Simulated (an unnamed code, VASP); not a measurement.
# TePtSe in two plane-wave programs

One calculation is typed for both programs; each brings its own data sets. How far apart do they land? The cell is taken from a series of runs on this material, whose earlier steps may have relaxed, scaled, displaced or heated it; both programs get it as it stands.

Main program and level: unnamed code; plane waves, with VASP 6.6.1 beside it; PBEsol.

## 1. Set-up

The cell holds 3 atoms: 1 Pt, 1 Se and 1 Te. Cell: a = 3.879 Å, b = 3.879 Å, c = 30.000 Å, α = 90.0°, β = 90.0°, γ = 120.0°. Vacuum lies along c.

## 2. The unnamed code: zone-centre phonons, PBEsol, pair 1

The unnamed code runs on its PAW soft_1 files.

Second derivatives magnify differences that forces hide, and they need a tight electronic threshold.

input.yaml

```yaml
crystal:
  lattice:
    - [3.8789908135, 0.0, 0.0]
    - [-1.9394954068, 3.3593045855, 0.0]
    - [0.0, 0.0, 30.0]
  atoms:
    - { symbol: Pt, position: [0.0, 0.0, 0.33353997] }
    - { symbol: Se, position: [0.3333333333, 0.6666666667, 0.3753583757] }
    - { symbol: Te, position: [0.6666666667, 0.3333333333, 0.2877683209] }
  periodic: [true, true, false]
kpoints:
  mp_grid: { grid: [9, 9, 1] }
hamiltonian:
  xc: pbesol
  pseudopotentials: { kind: paw, paw: { folder: soft_1 }, xc_functional: pbe }
scf:
  occupations: { method: fixed }
output:
  eigenvalues: true
phonons:
  method: dfpt
```

The run is started by

```bash
$ dft run input.yaml --threads 4 --pin off --max-ram 16384MiB --backend cpu --events-out ev --progress --plain --runs-dir out
```

Numbers of over 12 decimals in the logs are rounded to 6 here.

What it wrote:

```text
Engine: dft, aarch64-unknown-linux-gnu
Pseudopotentials: kind: paw
Pseudopotential: Pt, paw, valence charge 18, recommended cutoff 420 eV (normal), soft_1/Pt.paw
Pseudopotential: Se, paw, valence charge 16, recommended cutoff 420 eV (normal), soft_1/Se.paw
Pseudopotential: Te, paw, valence charge 16, recommended cutoff 420 eV (normal), soft_1/Te.paw
Functional definition: PBEsol
  exchange = pbesol_x
  correlation = pbesol_c
Crystal: 3 atoms, lattice volume = 390.921 Å³
Basis set: ecut = 420 eV, 7709 PW (Γ), exchange–correlation on 54×54×432 points (8 copies of the dense FFT grid, shifted against one another)
Bands: 30, of which v1, the nominal top of the filled ones, is band 25 counted from 1 (24 counted from 0)
Symmetry: 6 space group operations
k-points: 25 of 81 (irreducible under 2 space group operations, time reversal used)
Non-local potential: Pt, projectors of the file, l = 0: 3, l = 1: 2, l = 2: 2, l = 3: 1
Non-local potential: Se, projectors of the file, l = 0: 2, l = 1: 2, l = 2: 3, l = 3: 1
Non-local potential: Te, projectors of the file, l = 0: 2, l = 1: 2, l = 2: 2, l = 3: 1
PAW form: soft (Blöchl's): semilocal exchange-correlation on the pseudo side does not see the compensation charge
PAW frozen core: Pt, regenerated for the run's functional, and the local potential with it (the file was generated under x = pbe(κ = 0.804, μ = 0.219515), c = pbe(β = 0.066725))
PAW frozen core: Se, regenerated for the run's functional, and the local potential with it (the file was generated under x = pbe(κ = 0.804, μ = 0.219515), c = pbe(β = 0.066725))
PAW frozen core: Te, regenerated for the run's functional, and the local potential with it (the file was generated under x = pbe(κ = 0.804, μ = 0.219515), c = pbe(β = 0.066725))
PAW one-centre angular grid: Pt, 590 points (default); XC on 64 Gauss nodes
PAW one-centre angular grid: Se, 590 points (default); XC on 64 Gauss nodes
PAW one-centre angular grid: Te, 590 points (default); XC on 64 Gauss nodes
Initial density: superposition of atomic densities (neutral atoms: chi_scale 0, normalization atom)
Initial wavefunctions: pseudopotential atomic-orbital guess
Functional: x = pbesol(κ = 0.804, μ = 0.123457), c = pbesol(β = 0.046)
SCF iter   1: F=—  HF=-24712.891795 eV  |F-HF|=—  |Δ(HF+E_count)|=         —  Δρ=2.90e-2  dr2=3.84e0  ethr=3.10e-3  ⟨swp⟩=7.1  Hψ=3364  notcnv=0  defer=74
preconditioner: auto → Resta (q_TF=auto, 1.937 Å⁻¹)  ε∞=2.0  [insulator: Δε(μ)=1.555 eV  Ē_g=8.923 eV  n_scr=48 (ndim 8)  ℏωp=8.8 eV  f_vac=0.781  ε∞_Penn≈2.0  vacuum switching on, ρ_ref=5.8e-3 e/Å³]
SCF iter   2: F=—  HF=-24712.797398 eV  |F-HF|=—  |Δ(HF+E_count)|=   9.44e-2  Δρ=1.92e-2  dr2=5.27e0  ethr=3.10e-3  ⟨swp⟩=4.2  Hψ=2042  notcnv=0  defer=75
SCF iter   3: F=—  HF=-24712.238660 eV  |F-HF|=—  |Δ(HF+E_count)|=   5.59e-1  Δρ=8.34e-3  dr2=9.72e-1  ethr=3.10e-3  ⟨swp⟩=4.1  Hψ=1528  notcnv=0  defer=75
SCF iter   4: F=—  HF=-24712.153637 eV  |F-HF|=—  |Δ(HF+E_count)|=   8.50e-2  Δρ=6.18e-3  dr2=8.49e-2  ethr=1.94e-3  ⟨swp⟩=3.8  Hψ=1162  notcnv=0  defer=75
SCF iter   5: F=—  HF=-24712.137682 eV  |F-HF|=—  |Δ(HF+E_count)|=   1.60e-2  Δρ=1.69e-3  dr2=2.22e-2  ethr=1.70e-4  ⟨swp⟩=3.0  Hψ=1192  notcnv=0  defer=75
SCF iter   6: F=—  HF=-24712.136136 eV  |F-HF|=—  |Δ(HF+E_count)|=   1.55e-3  Δρ=2.94e-4  dr2=5.80e-4  ethr=4.44e-5  ⟨swp⟩=3.6  Hψ=1099  notcnv=0  defer=75
SCF iter   7: F=—  HF=-24712.136190 eV  |F-HF|=—  |Δ(HF+E_count)|=   5.42e-5  Δρ=9.63e-5  dr2=7.92e-5  ethr=1.16e-6  ⟨swp⟩=4.1  Hψ=1819  notcnv=0  defer=75
SCF iter   8: F=—  HF=-24712.136195 eV  |F-HF|=—  |Δ(HF+E_count)|=   5.44e-6  Δρ=2.91e-5  dr2=1.50e-5  ethr=1.58e-7  ⟨swp⟩=2.4  Hψ=1098  notcnv=0  defer=75
SCF iter   9: F=—  HF=-24712.136196 eV  |F-HF|=—  |Δ(HF+E_count)|=   8.82e-7  Δρ=1.04e-5  dr2=9.88e-7  ethr=3.00e-8  ⟨swp⟩=2.3  Hψ=1177  notcnv=0  defer=74
SCF iter  10: F=—  HF=-24712.136296 eV  |F-HF|=—  |Δ(HF+E_count)|=   9.99e-5  Δρ=4.12e-6  dr2=1.75e-7  ethr=1.98e-9  ⟨swp⟩=3.6  Hψ=1478  notcnv=0  defer=74
SCF iter  11: F=—  HF=-24712.136296 eV  |F-HF|=—  |Δ(HF+E_count)|=  6.18e-11  Δρ=1.38e-6  dr2=1.59e-8  ethr=3.49e-10  ⟨swp⟩=3.5  Hψ=1288  notcnv=0  defer=74
SCF iter  12: F=—  HF=-24712.136296 eV  |F-HF|=—  |Δ(HF+E_count)|=  3.24e-10  Δρ=7.93e-7  dr2=4.80e-9  ethr=3.19e-11  ⟨swp⟩=3.3  Hψ=1330  notcnv=0  defer=74
SCF iter  13: F=—  HF=-24712.136296 eV  |F-HF|=—  |Δ(HF+E_count)|=  5.46e-11  Δρ=1.97e-7  dr2=2.29e-10  ethr=9.60e-12  ⟨swp⟩=2.6  Hψ=1016  notcnv=0  defer=73
SCF iter  14: F=-24712.136296 eV  HF=-24712.136296 eV  |F-HF|=1.82e-11  |Δ(HF+E_count)|=  5.97e-10  Δρ=5.30e-8  dr2=2.51e-11  ethr=1.00e-12  ⟨swp⟩=29.8  Hψ=7894  notcnv=0
SCF 1 converged in 14 iterations: F = -24712.136296 eV  dr2 = 2.51e-11
  greatest PAW one-centre occupation: 1.000 electrons in one spin orbital (limit 2), on the Pt atom at site 0 (counted from 0), in its partial waves of l = 0
DFPT response loops at Γ: preconditioner auto → none (the input reference at scf.mixing.eps_inf says where Resta's filter doesn't serve); β = 0.50; Broyden in place of MSR1
SCF converged after 14 iterations
Free energy (F): -24712.136296 eV
Harris-Foulkes:  -24712.136296 eV  (|F-HF|=1.82e-11)
Internal energy: -24712.136296 eV  (E = F + TS)
E sigma→0 (E₀):  -24712.136296 eV
Fermi energy:    -5.329985 eV
--- Per-component energies (eV) ---
  E_band       = -1725.344807
  E_kinetic    = 879.542649
  E_local      = -113217.751051  (includes V_loc(G=0)·N_el)
  E_nonlocal   = -77.245270
  E_hartree    = 56029.845487
  E_xc         = -436.679230
  E_vxc        = -462.541304  (∫ρ·V_xc dr)
  E_paw        = -16026.459927  (= ΣΔE_a)
  E_vpaw       = -907.040703  (= ΣTr[D̂ρ^β])
  E_aug_tail   = 0.000831  (compensation charges beyond the density's cutoff)
  E_ewald      = 48134.939920
  E_core_change = 1.670294  (= ΣΔE_core)
  E_smearing   = -0.000000  (= −TS)
  E_closure    = 0.000000  (closes the sum)
  Σ components = -24712.136296   (vs F -24712.136296, Δ=0.00e0)
--- Band table (eV; the first three rows and the last of 25) ---
  k-point 0: bands = [... 21 lower, -6.8952, -5.8048, -5.3300, -5.3300, -2.5202, -2.5202, -1.3866 (-1.3867°), -0.3976, ... 1 higher]
  k-point 1: bands = [... 21 lower, -7.1852, -5.7337, -5.4699, -5.4002, -3.3739, -2.7209, -0.9749 (-0.9754°), -0.0780, ... 1 higher]
  k-point 2: bands = [... 21 lower, -7.6969, -6.0943, -5.7609, -5.3952, -4.2596, -2.9350, -0.4432 (-0.4433°), -0.2916, ... 1 higher]
  k-point 24: bands = [... 21 lower, -7.9392, -7.1025, -6.9155, -5.7498, -4.1423, -3.3836, -0.0834 (-0.0834°), 0.7255, ... 1 higher]
  ° read free of the cell's end (the report's vacuum.weakly_bound_levels)
--- Phonons (Γ-DFPT): 6 representative perturbations + reference, on 25 of 81 k-points (Σ response iterations 27) ---
  k mesh reduced under 2 symmetry operations, with k and −k counted as one. Each operation leaves every solved perturbation unchanged. A smaller set is not used because it would not reduce the number of displacements times k-points to solve
  ASR residual: 1.794e-4 → 0.000e0 eV/Å²; symmetrization residual: 1.990e-5 eV/Å²
  ASR residual per site (eV/Å²): 1.79e-4 1.30e-5 4.95e-5
  Γ frequencies (cm⁻¹): 0.00 0.00 0.00 150.65 150.65 172.09 193.35 193.35 207.18
  non-analytic LO–TO correction: not included (Born effective charges unavailable; polar crystals: no LO–TO splitting at Γ)
```

Run time: 85 s. Hardware: 4 threads of Arm Neoverse V1, shared host; peak memory 1.5 GiB.

(Part 1 of 3 ends here.)

[Lines on the potential files, build, host, timing and source positions are cut from VASP's logs without a mark.]

[Logs are printed without paths, hosts, clocks, repeated set-up lines and the standing remarks that a program may print on its own settings, such as how far it seeks lower states.]

[Hosts, paths, dates, database ids (printed as entryN), source tags and the programs' standing remarks are cut or masked in the printed files.]

[VASP runs that did not converge can be left out without a line of their own.]
